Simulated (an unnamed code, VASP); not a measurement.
# Cross-check of InH between VASP and the unnamed code, part 2 of 2

Wanted: the spread between two codes on one cell, functional and k mesh. The cell is generated by rule, not measured, and may not be a known phase. The cell is taken from a series of runs on this material, whose earlier steps may have relaxed, scaled, displaced or heated it; both programs get it as it stands.

VASP 6.6.1 and the unnamed code.

So far. Step 2 (unnamed code: single point, PBEsol, pair 1): The run ends at a pressure of 0.17 GPa, with forces up to 0.15 eV/Å. Step 3 (VASP: single point, PBEsol, pair 1): The run ends at a pressure of 0.04 GPa, with forces up to 0.15 eV/Å.

### Step 5. VASP: single point, PBEsol, pair 2

Level of this step: PBEsol; plane waves and PAW (In_d, H); invented cell (VASP).

With cell and atoms fixed, the geometry can't cause a difference; cores, projectors, grids and the points listed under the comparison can.

Input file INCAR:

```
SYSTEM = InH
PREC = Accurate
ENCUT = 500
EDIFF = 1E-06
NELM = 120
ISMEAR = 1
SIGMA = 0.2
LREAL = .FALSE.
ALGO = Normal
GGA = PS
NBANDS = 54
LORBIT = 11
LWAVE = .FALSE.
LCHARG = .FALSE.
ISIF = 2
LASPH = .TRUE.
GGA_COMPAT = .FALSE.
KPAR = 2
```

Input file POSCAR:

```
InH
1.0
   -3.2601836778      0.0000000000      0.0000000000
    0.0000000000      0.0000000000     -6.8269828696
   -1.6300918388     -8.4702056579      0.0000000000
In H
6 6
Direct
    0.7776846472      0.9603661529      0.4444444444
    0.4444960650      0.9603661529      0.1111111111
    0.1111526203      0.9603661529      0.7777777778
    0.2221706016      0.4603661529      0.5555555556
    0.8889820194      0.4603661529      0.2222222222
    0.5555140463      0.4603661529      0.8888888888
    0.7509775207      0.6646338471      0.4444444444
    0.4037628664      0.6646338471      0.1111111111
    0.1785917221      0.6646338471      0.7777777778
    0.2629038002      0.1646338471      0.5555555556
    0.9156891459      0.1646338471      0.2222222222
    0.4880749444      0.1646338471      0.8888888888
```

Input file KPOINTS:

```
Automatic mesh
0
Gamma
12 6 12
0 0 0
```

Potentials, in the order of the species: In_d and H (PBE family, release 64).

The run is started by

```
mpirun -np 2 vasp_std
```

Numbers of over 12 decimals in the logs are rounded to 6 here.

What it wrote:

```text
[banner, memory and clock lines left out]
running    2 mpi-ranks, on    1 nodes
[...]
[... a notice as in an earlier step ...]

 LDA part: xc-table for (Slater+PW92), standard interpolation
 POSCAR, INCAR and KPOINTS ok, starting setup
[...]
entering main loop
       N       E                     dE             d eps       ncg     rms          rms(c)
DAV:   1     0.869456267753E+03    0.86946E+03   -0.38062E+04 32004   0.201E+03
DAV:   2     0.823932349697E+02   -0.78706E+03   -0.76911E+03 31968   0.518E+02
DAV:   3    -0.273440413865E+02   -0.10974E+03   -0.10712E+03 34778   0.207E+02
DAV:   4    -0.338757776413E+02   -0.65317E+01   -0.64734E+01 37968   0.537E+01
[...]
DAV:  11    -0.327403870590E+02    0.18073E-03   -0.10010E-03 40236   0.330E-01    0.176E-01
DAV:  12    -0.327403986237E+02   -0.11565E-04   -0.13379E-04 35178   0.917E-02    0.442E-02
DAV:  13    -0.327403992001E+02   -0.57649E-06   -0.61837E-06 34830   0.239E-02
   1 F= -.32740399E+02 E0= -.32741094E+02  d E =0.208450E-02
```

Hardware: 2 MPI ranks of Intel Xeon 6975P-C (Granite Rapids), shared host.

OUTCAR, selected parts (step 5):

```text
  Total       -0.2996854     -0.5844681      1.0114903      0.0176157      0.0000000      0.0000000
  in kB       -2.5468966     -4.9671414      8.5962186      0.1497086      0.0000000      0.0000000
  external PRESSURE =       0.3607269 kB  Pullay stress =       0.0000000 kB

 POSITION                                       TOTAL-FORCE (eV/Angst)
 -----------------------------------------------------------------------------------
     -3.25988     -3.76454     -6.55640         0.028046      0.007770      0.010816
     -1.63026     -0.94113     -6.55640        -0.016938     -0.017746      0.000134
     -1.63023     -6.58794     -6.55640         0.004330      0.002252      0.011313
     -1.62992     -4.70567     -3.14291         0.016938      0.017746      0.000134
     -3.26049     -1.88227     -3.14291        -0.028046     -0.007770      0.010816
     -3.26005     -7.52907     -3.14291        -0.004330     -0.002252      0.011313
     -3.17281     -3.76454     -4.53744         0.096424     -0.018566      0.005750
     -1.49746     -0.94113     -4.53744         0.132398     -0.008901     -0.000254
     -1.85009     -6.58794     -4.53744        -0.198643     -0.026369     -0.027758
     -1.76272     -4.70567     -1.12395        -0.132398      0.008901     -0.000254
     -3.34756     -1.88227     -1.12395        -0.096424      0.018566      0.005750
     -3.04018     -7.52907     -1.12395         0.198643      0.026369     -0.027758
 -----------------------------------------------------------------------------------
    total drift:                               -0.000001     -0.000002     -0.001436

  FREE ENERGIE OF THE ION-ELECTRON SYSTEM (eV)
  ---------------------------------------------------
  free  energy   TOTEN  =       -32.7403992001 eV

  energy  without entropy=      -32.7424837016  energy(sigma->0) =      -32.74109403

[... 2 parts as in an earlier step ...]

[... 1 further part left out ...]
[key lines of the parts left out:]
E-fermi :   6.1196
```

The run ends at a pressure of 0.04 GPa, with forces up to 0.20 eV/Å.

### Step 6. The unnamed code: single point, PBEsol, pair 2

The same cell, functional, mesh and smearing now go to the unnamed code, which takes its cutoff from its data sets.

The cell is taken from a series of runs on this material, whose earlier steps may have relaxed, scaled, displaced or heated it; both programs get it as it stands.

Input file input.yaml:

```yaml
crystal:
  lattice:
    - [-3.2601836778, 0.0, 0.0]
    - [0.0, 0.0, -6.8269828696]
    - [-1.6300918388, -8.4702056579, 0.0]
  atoms:
    - { symbol: In, position: [0.7776846472, 0.9603661529, 0.4444444444] }
    - { symbol: In, position: [0.444496065, 0.9603661529, 0.1111111111] }
    - { symbol: In, position: [0.1111526177, 0.9603661529, 0.7777777778] }
    - { symbol: In, position: [0.2221706016, 0.4603661529, 0.5555555556] }
    - { symbol: In, position: [0.8889820194, 0.4603661529, 0.2222222222] }
    - { symbol: In, position: [0.5555140437, 0.4603661529, 0.8888888889] }
    - { symbol: H, position: [0.7509775389, 0.6646338471, 0.4444444444] }
    - { symbol: H, position: [0.4037628506, 0.6646338471, 0.1111111111] }
    - { symbol: H, position: [0.1785919716, 0.6646338471, 0.7777777778] }
    - { symbol: H, position: [0.2629037844, 0.1646338471, 0.5555555556] }
    - { symbol: H, position: [0.9156891641, 0.1646338471, 0.2222222222] }
    - { symbol: H, position: [0.4880751939, 0.1646338471, 0.8888888889] }
kpoints:
  mp_grid: { grid: [12, 6, 12] }
hamiltonian:
  xc: pbesol
scf:
  occupations: { method: methfessel_paxton, width: 0.2 }
output:
  forces: true
  stress: true
  eigenvalues: true
```

The run is started by

```
dft run input.yaml --threads 4 --pin off --max-ram 7168MiB --backend cpu --events-out ev --progress --plain --runs-dir out
```

What it wrote:

```text
[...]
k-point 0: bands = [... 38 lower, 4.2126, 8.0247, 8.0286, 9.9014, 9.9210, 10.4574, 11.0000, 11.0025, ... 8 higher]
  k-point 1: bands = [... 38 lower, 4.4608, 7.5077, 8.6013, 9.4586, 10.2868, 10.4227, 10.4648, 11.6683, ... 8 higher]
  k-point 2: bands = [... 38 lower, 4.7297, 7.0846, 8.9335, 9.1916, 9.9492, 10.4716, 10.6214, 12.3919, ... 8 higher]
  k-point 295: bands = [... 38 lower, 6.2309, 6.2309, 6.7080, 6.7080, 9.4553, 9.4553, 9.6400, 9.6400, ... 8 higher]
[key lines of the parts left out:]
SCF converged after 7 iterations
Free energy (F): -33241.395143 eV
Fermi energy:    8.472889 eV
P = ⅓ Tr σ = 0.1660 GPa (1.660 kbar)
```

Wall time 60 s (4 threads of Arm Neoverse V2, shared host); peak memory 2 GiB.

The run ends at a pressure of 0.17 GPa, with forces up to 0.20 eV/Å.

### Step 7. Side by side

Compared:

| quantity | unnamed code | VASP | difference |
| --- | --- | --- | --- |
| pressure (GPa) | 0.17 | 0.04 | +0.13 |

Forces on 9 of the 12 atoms, those with the largest forces and the largest differences (eV/Å; atoms numbered as in POSCAR):

| atom | unnamed code x, y, z | VASP x, y, z |
| --- | --- | --- |
| In1 | 0.028, 0.008, 0.011 | 0.028, 0.008, 0.011 |
| In5 | -0.028, -0.008, 0.011 | -0.028, -0.008, 0.011 |
| In6 | -0.004, -0.002, 0.012 | -0.004, -0.002, 0.011 |
| H7 | 0.096, -0.019, 0.006 | 0.096, -0.019, 0.006 |
| H8 | 0.132, -0.009, -0.001 | 0.132, -0.009, 0.000 |
| H9 | -0.199, -0.026, -0.028 | -0.199, -0.026, -0.028 |
| H10 | -0.132, 0.009, -0.001 | -0.132, 0.009, 0.000 |
| H11 | -0.096, 0.019, 0.006 | -0.096, 0.019, 0.006 |
| H12 | 0.199, 0.026, -0.028 | 0.199, 0.026, -0.028 |

The forces differ by 0.3 meV/Å r.m.s., which is 0.4 % of the r.m.s. force of 0.062 eV/Å (both taken over all components).

### Step 8. The unnamed code: single point, PBEsol, pair 3

With cell and atoms fixed, the geometry can't cause a difference; cores, projectors, grids and the points listed under the comparison can.

The cell is taken from a series of runs on this material, whose earlier steps may have relaxed, scaled, displaced or heated it; both programs get it as it stands.

Input file input.yaml:

```yaml
crystal:
  lattice:
    - [-3.2601836778, 0.0, 0.0]
    - [0.0, 0.0, -6.8269828696]
    - [-1.6300918388, -8.4702056579, 0.0]
  atoms:
    - { symbol: In, position: [0.7776423152, 0.9603661529, 0.4444444444] }
    - { symbol: In, position: [0.4445195289, 0.9603661529, 0.1111111111] }
    - { symbol: In, position: [0.1111714844, 0.9603661529, 0.7777777778] }
    - { symbol: In, position: [0.2221471377, 0.4603661529, 0.5555555556] }
    - { symbol: In, position: [0.8890243515, 0.4603661529, 0.2222222222] }
    - { symbol: In, position: [0.5554951747, 0.4603661529, 0.8888888889] }
    - { symbol: H, position: [0.7387956122, 0.6646338471, 0.4444444444] }
    - { symbol: H, position: [0.385271217, 0.6646338471, 0.1111111111] }
    - { symbol: H, position: [0.20926509, 0.6646338471, 0.7777777778] }
    - { symbol: H, position: [0.2813954036, 0.1646338471, 0.5555555556] }
    - { symbol: H, position: [0.9278711074, 0.1646338471, 0.2222222222] }
    - { symbol: H, position: [0.4574023023, 0.1646338471, 0.8888888889] }
kpoints:
  mp_grid: { grid: [12, 6, 12] }
hamiltonian:
  xc: pbesol
scf:
  occupations: { method: methfessel_paxton, width: 0.2 }
output:
  forces: true
  stress: true
  eigenvalues: true
```

What it wrote:

```text
[...]
Crystal: 12 atoms, lattice volume = 188.523 Å³
Basis set: ecut = 420 eV, 3711 PW (Γ), exchange–correlation on 48×96×120 points (8 copies of the dense FFT grid, shifted against one another)
Bands: 54, of which v1, the nominal top of the filled ones, is band 42 counted from 1 (41 counted from 0)
Symmetry: 2 space group operations
[...]
k-point 0: bands = [... 38 lower, 4.2311, 8.0138, 8.0231, 9.8939, 9.9344, 10.3863, 11.0074, 11.0113, ... 8 higher]
  k-point 1: bands = [... 38 lower, 4.4720, 7.5006, 8.5907, 9.4612, 10.2783, 10.4005, 10.4383, 11.6722, ... 8 higher]
  k-point 2: bands = [... 38 lower, 4.7373, 7.0784, 8.9346, 9.1755, 9.9665, 10.3934, 10.6262, 12.3933, ... 8 higher]
  k-point 295: bands = [... 38 lower, 6.1548, 6.1548, 6.8219, 6.8219, 9.3980, 9.3980, 9.6614, 9.6614, ... 8 higher]
[key lines of the parts left out:]
SCF converged after 7 iterations
Free energy (F): -33241.463013 eV
Fermi energy:    8.462674 eV
P = ⅓ Tr σ = 0.1852 GPa (1.852 kbar)
```

Elapsed: 60 s, on 4 threads of Arm Neoverse V2, shared host; peak memory 2 GiB.

The run ends at a pressure of 0.19 GPa, with forces up to 0.22 eV/Å.

### Step 9. VASP: single point, PBEsol, pair 3

The same cell, functional, mesh and smearing now go to VASP, with its own data sets.

INCAR is that of step 5.

Input file POSCAR:

```
InH
1.0
   -3.2601836778      0.0000000000      0.0000000000
    0.0000000000      0.0000000000     -6.8269828696
   -1.6300918388     -8.4702056579      0.0000000000
In H
6 6
Direct
    0.7776423152      0.9603661529      0.4444444444
    0.4445195290      0.9603661529      0.1111111111
    0.1111714882      0.9603661529      0.7777777778
    0.2221471378      0.4603661529      0.5555555556
    0.8890243515      0.4603661529      0.2222222222
    0.5554951785      0.4603661529      0.8888888888
    0.7387955858      0.6646338471      0.4444444444
    0.3852712400      0.6646338471      0.1111111111
    0.2092647272      0.6646338471      0.7777777778
    0.2813954267      0.1646338471      0.5555555556
    0.9278710810      0.1646338471      0.2222222222
    0.4574019395      0.1646338471      0.8888888888
```

KPOINTS is that of step 5.

The run is started by

```
mpirun -np 2 vasp_std
```

What it wrote:

```text
[... set-up lines as in an earlier step ...]
 entering main loop
       N       E                     dE             d eps       ncg     rms          rms(c)
DAV:   1     0.869487180796E+03    0.86949E+03   -0.38062E+04 32004   0.201E+03
DAV:   2     0.823745932760E+02   -0.78711E+03   -0.76915E+03 31968   0.518E+02
DAV:   3    -0.274298179458E+02   -0.10980E+03   -0.10718E+03 34784   0.207E+02
DAV:   4    -0.339509413698E+02   -0.65211E+01   -0.64673E+01 37996   0.538E+01
[...]
DAV:  11    -0.328082258014E+02    0.18417E-03   -0.10086E-03 40234   0.335E-01    0.181E-01
DAV:  12    -0.328082392898E+02   -0.13488E-04   -0.13876E-04 35126   0.911E-02    0.437E-02
DAV:  13    -0.328082399210E+02   -0.63120E-06   -0.61497E-06 34850   0.255E-02
   1 F= -.32808240E+02 E0= -.32808696E+02  d E =0.136692E-02
```

OUTCAR, selected parts (step 9):

```text
  Total       -0.1151143     -0.5154381      0.8314495      0.0670889      0.0000000      0.0000000
  in kB       -0.9783069     -4.3804859      7.0661297      0.5701599      0.0000000      0.0000000
  external PRESSURE =       0.5691123 kB  Pullay stress =       0.0000000 kB

 POSITION                                       TOTAL-FORCE (eV/Angst)
 -----------------------------------------------------------------------------------
     -3.25974     -3.76454     -6.55640         0.037145      0.007477      0.029928
     -1.63034     -0.94113     -6.55640        -0.018214     -0.030744      0.013916
     -1.63029     -6.58794     -6.55640         0.018107      0.007418      0.047944
     -1.62985     -4.70567     -3.14291         0.018214      0.030744      0.013916
     -3.26063     -1.88227     -3.14291        -0.037145     -0.007477      0.029928
     -3.25999     -7.52907     -3.14291        -0.018107     -0.007418      0.047944
     -3.13309     -3.76454     -4.53744         0.117360     -0.039471     -0.001689
     -1.43718     -0.94113     -4.53744         0.167602     -0.021162     -0.012491
     -1.95009     -6.58794     -4.53744        -0.201095     -0.044147     -0.077608
     -1.82301     -4.70567     -1.12395        -0.167602      0.021162     -0.012491
     -3.38727     -1.88227     -1.12395        -0.117360      0.039471     -0.001689
     -2.94018     -7.52907     -1.12395         0.201095      0.044147     -0.077608
 -----------------------------------------------------------------------------------
    total drift:                                0.000001      0.000000     -0.001344

  FREE ENERGIE OF THE ION-ELECTRON SYSTEM (eV)
  ---------------------------------------------------
  free  energy   TOTEN  =       -32.8082399210 eV

  energy  without entropy=      -32.8096068455  energy(sigma->0) =      -32.80869556

[... 2 parts as in an earlier step ...]

[... 1 further part left out ...]
[key lines of the parts left out:]
E-fermi :   6.1095
```

The run ends at a pressure of 0.06 GPa, with forces up to 0.22 eV/Å.

### Step 10. Comparison

The two programs side by side:

| quantity | unnamed code | VASP | difference |
| --- | --- | --- | --- |
| pressure (GPa) | 0.19 | 0.06 | +0.13 |

Forces on 9 of the 12 atoms, those with the largest forces and the largest differences (eV/Å; atoms numbered as in POSCAR):

| atom | unnamed code x, y, z | VASP x, y, z |
| --- | --- | --- |
| In3 | 0.017, 0.008, 0.048 | 0.018, 0.007, 0.048 |
| In5 | -0.037, -0.008, 0.030 | -0.037, -0.007, 0.030 |
| In6 | -0.017, -0.008, 0.048 | -0.018, -0.007, 0.048 |
| H7 | 0.117, -0.040, -0.002 | 0.117, -0.039, -0.002 |
| H8 | 0.168, -0.021, -0.013 | 0.168, -0.021, -0.012 |
| H9 | -0.201, -0.044, -0.078 | -0.201, -0.044, -0.078 |
| H10 | -0.168, 0.021, -0.013 | -0.168, 0.021, -0.012 |
| H11 | -0.117, 0.040, -0.002 | -0.117, 0.039, -0.002 |
| H12 | 0.201, 0.044, -0.078 | 0.201, 0.044, -0.078 |

The forces differ by 0.3 meV/Å r.m.s., which is 0.5 % of the r.m.s. force of 0.074 eV/Å (both taken over all components).

### Step 11. What came out

```json
{
  "r.m.s. force difference (single point, PBEsol, pair 1)": "0.21 meV/Å",
  "r.m.s. force difference (single point, PBEsol, pair 2)": "0.27 meV/Å",
  "r.m.s. force difference (single point, PBEsol, pair 3)": "0.34 meV/Å"
}
```

**Reading.** The r.m.s. force difference is 0.34 meV/Å (single point, PBEsol, pair 3), within the 12 meV/Å picked in this series as the mark of a large difference. How closely two codes agree says nothing of how well the functional describes the real material.

[Lines on the potential files, build, host, timing and source positions are cut from VASP's logs without a mark.]

[Logs are printed without paths, hosts, clocks, repeated set-up lines and the standing remarks that a program may print on its own settings, such as how far it seeks lower states.]

[Hosts, paths, dates, database ids (printed as entryN), source tags and the programs' standing remarks are cut or masked in the printed files.]

[VASP runs that did not converge can be left out without a line of their own.]
